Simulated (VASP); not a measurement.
Here is the system:

```
BeCdTe2
1.0
    5.96564     0.00000     0.00000
    0.00000     5.96564     0.00000
    0.00000     0.00000     6.21280
Cd Te Be
2 4 2
Direct
  0.00000   0.00000   0.00000
  0.50000   0.50000   0.00000
  0.25000   0.25000   0.29112
  0.75000   0.75000   0.29112
  0.75000   0.25000   0.70888
  0.25000   0.75000   0.70888
  0.50000   0.00000   0.50000
  0.00000   0.50000   0.50000
```

These are PBEsol GGA, VASP's PBE PAW potentials (set 64) (plane waves; VASP 6.6.1) values and carry that method's errors. Settings: 400 eV cut-off, 4×4×4 Γ-centred mesh, tetrahedra with Blöchl corrections, potentials Cd Te Be, 31 bands in all for 52 valence electrons.

Unless said otherwise, spin-orbit coupling is left out, though it shifts the bands of the heavy elements here.

Tabulate the total density of states (states/eV per cell) against energy (eV; zero at the valence-band maximum or, without a gap, the Fermi level).

```
E (eV) | DOS (states/eV)
    -9.99 |  0.00
    -9.78 |  0.00
    -9.47 |  0.00
    -9.26 |  0.00
    -8.95 |  0.00
    -8.75 |  0.00
    -8.44 | ############################## 50.7
    -8.23 | ####################### 39.7
    -7.92 |  0.00
    -7.71 |  0.00
    -7.50 |  0.00
    -7.19 |  0.00
    -6.98 |  0.00
    -6.67 |  0.00
    -6.47 |  0.00
    -6.15 |  0.00
    -5.95 |  0.00
    -5.74 |  0.00
    -5.43 |  0.00
    -5.22 |  0.03
    -4.91 | #### 6.02
    -4.70 | ###### 10.6
    -4.39 | ## 4.05
    -4.18 | ## 3.59
    -3.87 | # 2.53
    -3.67 | # 2.36
    -3.46 | ## 2.62
    -3.15 | ## 3.65
    -2.94 | ##### 9.20
    -2.63 | #### 6.36
    -2.42 | #### 6.97
    -2.11 | ### 4.96
    -1.90 | ### 5.15
    -1.59 | ##### 7.63
    -1.39 | # 2.29
    -1.18 | # 0.85
    -0.87 | ##### 8.80
    -0.66 | ### 4.88
    -0.35 | # 1.89
    -0.14 |  0.17
     0.17 |  0.00
     0.38 |  0.00
     0.69 |  0.00
     0.90 |  0.00
     1.10 |  0.00
     1.41 |  0.00
     1.62 |  0.03
     1.93 |  0.56
     2.14 | # 2.26
     2.45 | ### 5.82
     2.66 | ##### 7.66
     2.86 | #### 7.30
     3.18 | #### 6.30
     3.38 | ### 4.64
     3.69 | # 2.28
     3.90 | ## 2.94
     4.21 | # 1.07
     4.42 |  0.21
     4.73 |  0.00
     4.94 |  0.00
```
The fall to zero at the top of the table is no real gap: the few empty bands computed end there, and higher bands, which are left out, would add to the upper part of the conduction-band DOS. The 4×4×4 mesh is coarse for a density of states, so sharp peaks and dips inside the bands, such as the dip at -1.18 eV, may come from the mesh; the band positions and broad weights are more reliable.

Within 2 eV below the valence-band maximum the largest weight inside VASP's projection spheres is Te p.

The structure was generated: Be2Cd2Te4 was put into an ordered model structure (P-4m2), which need not be its known phase. It was relaxed first.
